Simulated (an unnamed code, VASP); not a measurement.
# GaP: VASP beside the unnamed code

One calculation is typed for both programs; each brings its own data sets. How far apart do they land? The cell is taken from a series of runs on this material, whose earlier steps may have relaxed, scaled, displaced or heated it; both programs get it as it stands.

Calculated with the unnamed code; plane waves, with VASP 6.6.1 beside it; r2SCAN.

### 1. The starting structure

Symmetry: P6_3mc, No. 186, hexagonal system. Conventional cell: a = 3.850 Å, b = 3.850 Å, c = 6.287 Å, α = 90.00°, β = 90.00°, γ = 120.00°. Nearest to Ga lie 4 P at 2.36 Å. Nearest to P lie 4 Ga at 2.36 Å. Farther neighbours are not listed.

### 2. The unnamed code: relaxation of cell and atoms, r2SCAN

The unnamed code runs on its PAW soft_1 files.

The relaxed volume is the usual yardstick between codes: in a stiff, nearly cubic crystal its relative difference is about their pressure difference at one cell divided by the bulk modulus.

The input, input.yaml:

```yaml
crystal:
  lattice:
    - [3.85, 0.0, 0.0]
    - [-1.925, 3.3341978, 0.0]
    - [0.0, 0.0, 6.28702367]
  atoms:
    - { symbol: Ga, position: [0.33333333, 0.66666667, 0.0] }
    - { symbol: Ga, position: [0.66666667, 0.33333333, 0.5] }
    - { symbol: P, position: [0.33333333, 0.66666667, 0.375] }
    - { symbol: P, position: [0.66666667, 0.33333333, 0.875] }
kpoints:
  mp_grid: { grid: [10, 10, 5] }
scf:
  occupations: { method: fermi_dirac, width: 0.02 }
hamiltonian:
  xc: r2scan
  pseudopotentials: { kind: paw, paw: { folder: soft_1 } }
basis:
  ecutwfc: 600
output:
  forces: true
  stress: true
  write_density: true
  write_potential: true
  elf: true
  volumetric_format: npy
relax:
  f_tol: 0.005
  max_steps: 70
  cell: { stress_tol: 0.02, p_target: 0 }
```

Run with:

```bash
dft run input.yaml --threads 4 --pin off --max-ram 10240MiB --backend cpu --events-out ev --progress --plain --runs-dir out
```

Numbers of over 12 decimals in the logs are rounded to 6 here.

What it wrote:

```text
Engine: dft, aarch64-unknown-linux-gnu
Pseudopotentials: kind: paw
Pseudopotential: Ga, paw, valence charge 13, recommended cutoff 500 eV (meta_gga), soft_1/Ga.paw
Pseudopotential: P, paw, valence charge 5, recommended cutoff 500 eV (meta_gga), soft_1/P.paw
Functional definition: r2SCAN
  parameter k0 = 0.174
  parameter k1 = 0.065
  parameter a1 = 4.9479
  exchange = r2scan_x(k0 = k0, k1 = k1, a1 = a1)
  correlation = r2scan_c
Crystal: 4 atoms, lattice volume = 80.704 Å³
Basis set: ecut = 600 eV, 2731 PW (Γ), exchange–correlation on 128×128×216 points (64 copies of the dense FFT grid, shifted against one another)
Bands: 22, of which v1, the nominal top of the filled ones, is band 18 counted from 1 (17 counted from 0)
Symmetry: 12 space group operations
Space group: P63mc (ITA 186), of the structure as read, at distance tolerance 4.3e-5 Å
k-points: 42 of 500 (time reversal used)
Non-local potential: Ga, projectors of the file, l = 0: 2, l = 1: 2, l = 2: 3, l = 3: 1
Non-local potential: P, projectors of the file, l = 0: 2, l = 1: 2, l = 2: 1
PAW form: soft (Blöchl's): semilocal exchange-correlation on the pseudo side does not see the compensation charge
PAW frozen core: Ga, regenerated for the run's functional (the file was generated under x = pbe(κ = 0.804, μ = 0.219515), c = pbe(β = 0.066725))
PAW frozen core: P, regenerated for the run's functional (the file was generated under x = pbe(κ = 0.804, μ = 0.219515), c = pbe(β = 0.066725))
PAW one-centre angular grid: Ga, 590 points (default); XC on 160 Gauss nodes
PAW one-centre angular grid: P, 302 points (default); XC on 160 Gauss nodes
Initial density: superposition of atomic densities (chi_scale 0.1, normalization cell, long waves kept (reshape's long-wave potential 0.00 eV rms))
Initial wavefunctions: pseudopotential atomic-orbital guess
Functional: x = r2scan, c = r2scan; τ floored in thin density (d = 2e-4 eV/Å³)
SCF iter   1: F=—  HF=-9100.940669 eV  |F-HF|=—  |Δ(HF+E_count)|=         —  Δρ=5.04e-2  dr2=1.36e0  dr2_τ=3.47e-2  ethr=3.10e-3  ⟨swp⟩=6.9  Hψ=4870  notcnv=0
preconditioner: auto → Resta (q_TF=auto, 2.385 Å⁻¹)  ε∞=3.9  [insulator: Δε(μ)=1.736 eV  Ē_g=14.572 eV  σ=0.020 eV  W_gap=1.00  n_scr=22 (ndim 8)  ℏωp=24.8 eV  f_vac=0.000  D(μ)=0.00/eV (n_scr^D=0)  ε∞_Penn≈3.9]
SCF iter   2: F=—  HF=-9100.910629 eV  |F-HF|=—  |Δ(HF+E_count)|=   3.00e-2  Δρ=2.85e-2  dr2=4.40e-1  dr2_τ=2.20e-3  ethr=3.10e-3  ⟨swp⟩=2.0  Hψ=1428  notcnv=0
SCF iter   3: F=—  HF=-9100.944295 eV  |F-HF|=—  |Δ(HF+E_count)|=   3.37e-2  Δρ=3.48e-3  dr2=1.42e-2  dr2_τ=2.85e-4  ethr=1.22e-3  ⟨swp⟩=2.5  Hψ=1326  notcnv=0
SCF iter   4: F=—  HF=-9100.944581 eV  |F-HF|=—  |Δ(HF+E_count)|=   2.86e-4  Δρ=2.52e-3  dr2=2.89e-3  dr2_τ=2.95e-5  ethr=3.95e-5  ⟨swp⟩=3.0  Hψ=1975  notcnv=0
SCF iter   5: F=—  HF=-9100.943294 eV  |F-HF|=—  |Δ(HF+E_count)|=   1.29e-3  Δρ=7.44e-4  dr2=5.00e-4  dr2_τ=7.99e-6  ethr=8.02e-6  ⟨swp⟩=2.0  Hψ=1848  notcnv=0
SCF iter   6: F=—  HF=-9100.943449 eV  |F-HF|=—  |Δ(HF+E_count)|=   1.55e-4  Δρ=1.49e-4  dr2=2.92e-5  dr2_τ=2.30e-7  ethr=1.39e-6  ⟨swp⟩=2.2  Hψ=1556  notcnv=0
SCF iter   7: F=—  HF=-9100.943456 eV  |F-HF|=—  |Δ(HF+E_count)|=   7.38e-6  Δρ=3.46e-5  dr2=1.01e-6  dr2_τ=1.09e-8  ethr=8.10e-8  ⟨swp⟩=2.0  Hψ=1648  notcnv=0
SCF iter   8: F=-9100.943457 eV  HF=-9100.943457 eV  |F-HF|=6.99e-9  |Δ(HF+E_count)|=   5.27e-7  Δρ=6.23e-6  dr2=2.01e-8  dr2_τ=2.25e-10  ethr=2.78e-10  ⟨swp⟩=10.7  Hψ=6995  notcnv=0
SCF 1 converged in 8 iterations: F = -9100.943457 eV  dr2 = 2.01e-8
  greatest PAW one-centre occupation: 0.993 electrons in one spin orbital (limit 2), on the Ga atom at site 0 (counted from 0), in its partial waves of l = 2
relax step   1: F+E_penalty+E_count = -9100.94345687 eV  Δ(F+E_penalty+E_count) = +0.000e0 eV  max|allowed force component| = 5.588e-3 eV/Å  Δτ_max = 0.0000 Å  P = +0.377 GPa  Ω = 80.704 Å³  (8 SCF iters, dr2 threshold 1.00e-7 eV, accepted)
[...]
relax step   2: F+E_penalty+E_count = -9100.94563724 eV  Δ(F+E_penalty+E_count) = -2.180e-3 eV  max|allowed force component| = 6.089e-2 eV/Å  Δτ_max = 0.0086 Å  P = +0.056 GPa  Ω = 80.957 Å³  energy of the carried Pulay correction = -1.185e-5 eV  (6 SCF iters, dr2 threshold 4.00e-7 eV, accepted)
[...]
relax step   3: F+E_penalty+E_count = -9100.94653364 eV  Δ(F+E_penalty+E_count) = -8.964e-4 eV  max|allowed force component| = 2.081e-2 eV/Å  Δτ_max = 0.0039 Å  P = +0.047 GPa  Ω = 80.981 Å³  energy of the carried Pulay correction = -1.300e-5 eV  (4 SCF iters, dr2 threshold 2.32e-7 eV, accepted)
[...]
relax step   4: F+E_penalty+E_count = -9100.94658241 eV  Δ(F+E_penalty+E_count) = -4.877e-5 eV  max|allowed force component| = 4.424e-4 eV/Å  Δτ_max = 0.0010 Å  P = -0.002 GPa  Ω = 81.028 Å³  energy of the carried Pulay correction = -1.520e-5 eV  (4 SCF iters, dr2 threshold 4.64e-8 eV, accepted)
[...]
relax step   5: F+E_penalty+E_count = -9100.94659982 eV  Δ(F+E_penalty+E_count) = -1.741e-5 eV  max|allowed force component| = 4.095e-4 eV/Å  Δτ_max = 0.0000 Å  P = -0.001 GPa  Ω = 81.028 Å³  stress off target by 2.65e-3 GPa  SCF on the basis re-selected at this cell (its energy is not comparable with the rows above)  (6 SCF iters)
basis re-selected at this cell: Δ(F+E_penalty+E_count) = -1.741e-5 eV, ΔP = +0.000 GPa vs the last step (what re-selecting the basis moved, of the pressure what is left beyond the Pulay correction that the steps carried, after the strain that the cell walked since its last selection, with what the two solves' SCF thresholds leave and, on support functions, any second-order correction that the steps lacked; it is no m [...]
SCF converged after 6 iterations
Free energy (F): -9100.946600 eV
Harris-Foulkes:  -9100.946600 eV  (|F-HF|=0.00e0)
Internal energy: -9100.946600 eV  (E = F + TS)
E sigma→0 (E₀):  -9100.946600 eV
Fermi energy:    7.849926 eV
--- Per-component energies (eV) ---
  E_band       = -135.919675
  E_kinetic    = 360.041687
  E_local      = -3361.750657  (includes V_loc(G=0)·N_el)
  E_nonlocal   = -117.622793
  E_hartree    = 2039.977954
  E_xc         = -251.402778
  E_vxc        = -246.175705  (∫ρ·V_xc dr)
  E_paw        = -5146.659104  (= ΣΔE_a)
  E_vpaw       = -862.143856  (= ΣTr[D̂ρ^β])
  E_aug_tail   = -0.000029  (compensation charges beyond the density's cutoff)
  E_vtau       = 11.775746  (kinetic-family band-sum trace: ∫τ·v_τ [+ j·A + Jᵃ·Aᵃ] dr)
  E_ewald      = -2622.043066
  E_core_change = -1.487815  (= ΣΔE_core)
  E_smearing   = -0.000000  (= −TS)
  E_closure    = -0.000000  (closes the sum)
  Σ components = -9100.946600   (vs F -9100.946600, Δ=0.00e0)
--- Forces (eV/Å), atoms counted from 1 ---
  atom   1  Ga    -0.00000000     0.00000000     0.00040985
  atom   2  Ga     0.00000000    -0.00000000     0.00040985
  atom   3  P      0.00000000    -0.00000000    -0.00040915
  atom   4  P     -0.00000000     0.00000000    -0.00040915
  max |Σ_I F_I| component: 1.41e-6 eV/Å
--- Stress (GPa, compression-positive) ---
       -0.000768       0.000000       0.000000
        0.000000      -0.000768      -0.000000
        0.000000      -0.000000      -0.002654
  P = ⅓ Tr σ = -0.0014 GPa (-0.014 kbar)
--- Band table (eV; the first three rows and the last of 42) ---
  k-point 0: bands = [... 14 lower, 5.6803, 6.7828, 6.9787, 6.9787, 8.7205, 9.3457, 10.9022, 10.9022]
  k-point 1: bands = [... 14 lower, 5.7795, 5.7795, 6.8189, 6.8189, 8.8532, 10.0979, 11.0459, 11.0459]
  k-point 2: bands = [... 14 lower, 6.0576, 6.0576, 6.4483, 6.4483, 9.2412, 9.8199, 11.4383, 11.4383]
  k-point 41: bands = [... 14 lower, 2.7286, 3.2687, 4.8077, 5.1319, 9.8561, 10.1663, 11.3900, 12.9115]
--- Relaxed structure (4 steps of the walk, 4 accepted, 1 SCFs on fresh bases) ---
  F+E_penalty+E_count = -9100.94659982 eV   max|allowed force component| = 4.095e-4 eV/Å   (the final SCF, on the basis selected at the relaxed cell)
  cell:  # Å, volume = 81.0284 Å³
    - [3.842312, 0, 0]
    - [-1.921156, 3.327540, 0]
    - [0, 0, 6.337547]
  atoms:
    - { symbol: Ga, position: [0.333333, 0.666667, 0.000600518] }
    - { symbol: Ga, position: [0.666667, 0.333333, 0.500601] }
    - { symbol: P, position: [0.333333, 0.666667, 0.374399] }
    - { symbol: P, position: [0.666667, 0.333333, 0.874399] }
```

Together with a second run for the bands and any earlier pass of the relaxation (not shown), it took 44 s on 4 threads of Arm Neoverse V1, shared host.

### 3. VASP: relaxation of cell and atoms, r2SCAN

The same cell, functional, mesh and smearing now go to VASP, with its own data sets.

Lines of VASP's logs that name or quote its potential files are left out.

The input, INCAR:

```
SYSTEM = GaP
PREC = Accurate
ENCUT = 550
EDIFF = 1E-07
NELM = 120
ISMEAR = -1
SIGMA = 0.02
LREAL = .FALSE.
ALGO = Normal
METAGGA = R2SCAN
LASPH = .TRUE.
NBANDS = 24
LORBIT = 11
LWAVE = .FALSE.
LCHARG = .FALSE.
ISIF = 3
IBRION = 2
NSW = 80
EDIFFG = -0.005
GGA_COMPAT = .FALSE.
NELMIN = 4
EFERMI = MIDGAP
LMIXTAU = .TRUE.
KPAR = 2
```

The input, POSCAR:

```
GaP
1.0
    3.8500000000      0.0000000000      0.0000000000
   -1.9250000000      3.3341978000      0.0000000000
    0.0000000000      0.0000000000      6.2870236700
Ga P
2 2
Direct
    0.3333333300      0.6666666700      0.0000000000
    0.6666666700      0.3333333300      0.5000000000
    0.3333333300      0.6666666700      0.3750000000
    0.6666666700      0.3333333300      0.8750000000
```

The input, KPOINTS:

```
Automatic mesh
0
Gamma
10 10 5
0 0 0
```

The projector-augmented-wave data sets are Ga_d and P (PBE family, release 64).

Run with:

```bash
mpirun -np 2 vasp_std
```

What it wrote:

```text
[banner, memory and clock lines left out]
running    2 mpi-ranks, on    1 nodes
 distrk:  each k-point on    1 cores,    2 groups
 distr:  one band on    1 cores,    1 groups

 POSCAR found type information on POSCAR GaP
 POSCAR found :  2 types and       4 ions
|                                                                             |
|               ----> ADVICE to this user running VASP <----                  |
|                                                                             |
|     You enforced a specific xc type in the INCAR file but a different       |
|     [... a line on the potential file left out ...]
|     I HOPE YOU KNOW WHAT YOU ARE DOING!                                     |
|                                                                             |

 LDA part: xc-table for (None), standard interpolation
 POSCAR, INCAR and KPOINTS ok, starting setup
 FFT: planning ... GRIDC
 FFT: planning ... GRID_SOFT
 FFT: planning ... GRID
 WAVECAR not read
 entering main loop
       N       E                     dE             d eps       ncg     rms          rms(c)
DAV:   1     0.227686507814E+03    0.22769E+03   -0.18671E+04  2024   0.240E+03
DAV:   2    -0.193741028707E+02   -0.24706E+03   -0.24038E+03  2232   0.503E+02
DAV:   3    -0.466536973047E+02   -0.27280E+02   -0.26991E+02  2488   0.129E+02
DAV:   4    -0.474269382780E+02   -0.77324E+00   -0.77239E+00  2472   0.238E+01
DAV:   5    -0.474464121859E+02   -0.19474E-01   -0.19468E-01  2592   0.336E+00    0.690E+00
DAV:   6    -0.445269185918E+02    0.29195E+01   -0.14996E+00  2768   0.199E+01    0.439E+00
DAV:   7    -0.418370372873E+02    0.26899E+01   -0.67118E-01  2128   0.685E+00    0.223E+00
DAV:   8    -0.429361814405E+02   -0.10991E+01   -0.10760E+00  2120   0.605E+00    0.761E-01
DAV:   9    -0.427762292195E+02    0.15995E+00   -0.97498E-02  2096   0.268E+00    0.622E-01
DAV:  10    -0.428096098774E+02   -0.33381E-01   -0.38746E-02  2144   0.156E+00    0.314E-01
DAV:  11    -0.428713363062E+02   -0.61726E-01   -0.11456E-01  2048   0.243E+00    0.867E-02
DAV:  12    -0.428843231216E+02   -0.12987E-01   -0.83474E-03  2416   0.813E-01    0.150E-01
DAV:  13    -0.428630748781E+02    0.21248E-01   -0.27830E-02  2048   0.127E+00    0.125E-01
DAV:  14    -0.428855934005E+02   -0.22519E-01   -0.12633E-02  2032   0.794E-01    0.434E-02
DAV:  15    -0.428864497410E+02   -0.85634E-03   -0.12100E-03  2376   0.315E-01    0.615E-02
DAV:  16    -0.428864897700E+02   -0.40029E-04   -0.69367E-05  2440   0.761E-02    0.469E-02
DAV:  17    -0.428865684501E+02   -0.78680E-04   -0.15506E-05  2584   0.322E-02    0.440E-02
DAV:  18    -0.428866075901E+02   -0.39140E-04   -0.13100E-05  2272   0.285E-02    0.255E-02
DAV:  19    -0.428866268272E+02   -0.19237E-04   -0.49745E-06  2224   0.172E-02    0.553E-03
DAV:  20    -0.428866268739E+02   -0.46713E-07   -0.48249E-07  2304   0.615E-03
   1 F= -.42886627E+02 E0= -.42886627E+02  d E =-.428866E+02
[...]
2 F= -.42888907E+02 E0= -.42888907E+02  d E =-.228032E-02
[...]
3 F= -.42889226E+02 E0= -.42889226E+02  d E =-.259949E-02
[...]
4 F= -.42889740E+02 E0= -.42889740E+02  d E =-.514064E-03
 trial-energy change:   -0.000514  1 .order   -0.000502   -0.000787   -0.000217
 step:   1.2563(harm=  1.3084)  dis= 0.00365  next Energy=   -42.889776 (dE=-0.550E-03)
 bond charge predicted
       N       E                     dE             d eps       ncg     rms          rms(c)
DAV:   1    -0.428898273031E+02   -0.86849E-04   -0.77757E-03  2512   0.676E-01    0.575E-02
DAV:   2    -0.428898020404E+02    0.25263E-04   -0.45549E-04  2576   0.273E-01    0.302E-02
DAV:   3    -0.428897838216E+02    0.18219E-04   -0.75147E-05  3008   0.760E-02    0.838E-03
DAV:   4    -0.428897845672E+02   -0.74554E-06   -0.15947E-05  2152   0.351E-02    0.393E-03
DAV:   5    -0.428897843003E+02    0.26687E-06   -0.53423E-06  2256   0.194E-02    0.232E-03
DAV:   6    -0.428897847803E+02   -0.48004E-06   -0.28120E-06  2072   0.138E-02    0.797E-04
DAV:   7    -0.428897852633E+02   -0.48293E-06   -0.85067E-07  1792   0.720E-03    0.321E-04
DAV:   8    -0.428897853167E+02   -0.53417E-07   -0.57309E-08  1552   0.212E-03
   5 F= -.42889785E+02 E0= -.42889785E+02  d E =-.558957E-03
 curvature:  -0.70 expect dE=-0.312E-05 dE for cont linesearch -0.694E-06
 trial: gam=-0.02282 g(F)=  0.183E-05 g(S)=  0.262E-05 ort = 0.300E-04 (trialstep = 0.101E+01)
 search vector abs. value=  0.355E-05
 reached required accuracy - stopping structural energy minimisation
```

[end of part 1 of 2]

[Lines on the potential files, build, host, timing and source positions are cut from VASP's logs without a mark.]

[Logs are printed without paths, hosts, clocks, repeated set-up lines and the standing remarks that a program may print on its own settings, such as how far it seeks lower states.]

[Hosts, paths, dates, database ids (printed as entryN), source tags and the programs' standing remarks are cut or masked in the printed files.]

[VASP runs that did not converge can be left out without a line of their own.]
